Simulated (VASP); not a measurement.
Level of theory: PBE GGA, VASP's PBE PAW potentials (set 64) (plane waves; VASP).

The input files of a VASP run:

### INCAR
```
ISIF = 2   # forces and stress, cell fixed
SYSTEM = NiAl
EDIFF = 1E-6   # SCF stop (eV)
PREC = Accurate
LASPH = .True.
GGA = PE   # PBE
NELM = 100   # most electronic steps
ISMEAR = 0
ENCUT = 300   # plane-wave cut-off (eV)
LWAVE = .False.
LCHARG = .False.
LMAXMIX = 4   # l cut-off of mixed one-centre charges
SIGMA = 0.136   # width (eV)
LREAL = .False.   # projection in real space or not
ALGO = Normal   # blocked Davidson
```

KPOINTS:
```
Automatic mesh
0
G
9 9 9
0 0 0
```

### POSCAR
```
NiAl
1
    2.8900000000     0.0000000000     0.0000000000
    0.0000000000     2.8900000000     0.0000000000
    0.0000000000     0.0000000000     2.8900000000
Al Ni
1 1
Direct
  0.5094270000   0.4974400000   0.5052450000
 -0.0094270000   0.0025600000  -0.0052450000
```

POTCAR, in this order: Al Ni (PBE.64 set). Program: vasp_std.

Output

OSZICAR:
```
       N       E                     dE             d eps       ncg     rms          rms(c)
DAV:   1     0.270228883084E+02    0.27023E+02   -0.40496E+03  7662   0.865E+02
DAV:   2    -0.112138608771E+02   -0.38237E+02   -0.36142E+02  7372   0.169E+02
DAV:   3    -0.119298029480E+02   -0.71594E+00   -0.71157E+00  8658   0.285E+01
DAV:   4    -0.119389717761E+02   -0.91688E-02   -0.91658E-02  8392   0.309E+00
DAV:   5    -0.119391835516E+02   -0.21178E-03   -0.21177E-03  8334   0.466E-01    0.117E+01
DAV:   6    -0.137614511104E+02   -0.18223E+01   -0.57197E+01  8126   0.122E+02    0.154E+01
DAV:   7    -0.105503034341E+02    0.32111E+01   -0.16454E+01  8030   0.729E+01    0.103E+00
DAV:   8    -0.105444002308E+02    0.59032E-02   -0.38311E-01  8398   0.730E+00    0.101E+00
DAV:   9    -0.105301851759E+02    0.14215E-01   -0.55812E-02  8458   0.366E+00    0.160E-01
DAV:  10    -0.105298804517E+02    0.30472E-03   -0.10141E-03  8110   0.447E-01    0.766E-02
DAV:  11    -0.105298722523E+02    0.81995E-05   -0.34739E-05  9578   0.709E-02    0.247E-02
DAV:  12    -0.105298706110E+02    0.16413E-05   -0.15313E-06  4622   0.212E-02    0.455E-03
DAV:  13    -0.105298700520E+02    0.55903E-06   -0.61001E-07  3784   0.880E-03
   1 F= -.10529870E+02 E0= -.10526129E+02  d E =-.748163E-02
```

File OUTCAR:
```
------------------------ aborting loop because EDIFF is reached ----------------------------------------
  FORCE on cell =-STRESS in cart. coord.  units (eV):
  Direction    XX          YY          ZZ          XY          YZ          ZX
  --------------------------------------------------------------------------------------
  Total        0.0847869      0.1066071      0.1010149     -0.0167340     -0.0094256      0.0341812
  in kB        5.6278922      7.0762534      6.7050603     -1.1107516     -0.6256440      2.2688411
  external PRESSURE =       6.4697353 kB  Pullay stress =       0.0000000 kB
  volume of cell :       24.14
      direct lattice vectors                 reciprocal lattice vectors
     2.890000000  0.000000000  0.000000000     0.346020761  0.000000000  0.000000000
     0.000000000  2.890000000  0.000000000     0.000000000  0.346020761  0.000000000
     0.000000000  0.000000000  2.890000000     0.000000000  0.000000000  0.346020761
 POSITION                                       TOTAL-FORCE (eV/Angst)
 -----------------------------------------------------------------------------------
      1.47224      1.43760      1.46016        -0.315835      0.086377     -0.176766
      2.86276      0.00740      2.87484         0.315835     -0.086377      0.176766
 -----------------------------------------------------------------------------------
    total drift:                               -0.001033      0.000690     -0.000963
  FREE ENERGIE OF THE ION-ELECTRON SYSTEM (eV)
  ---------------------------------------------------
  free  energy   TOTEN  =       -10.5298700520 eV

  energy  without entropy=      -10.5223884249  energy(sigma->0) =      -10.52612924
```
(Selected blocks of OUTCAR.)

At this cut-off the stress carries a Pulay error, which pulls relaxed volumes low.

The structure is a typed NiAl crystal (Pm-3m). The cell was not relaxed at this level, atoms are displaced from their ideal sites. The run is not spin-polarised, so no magnetic state was tried. The electron count is odd and the run is not spin-polarised, which forces a metal.
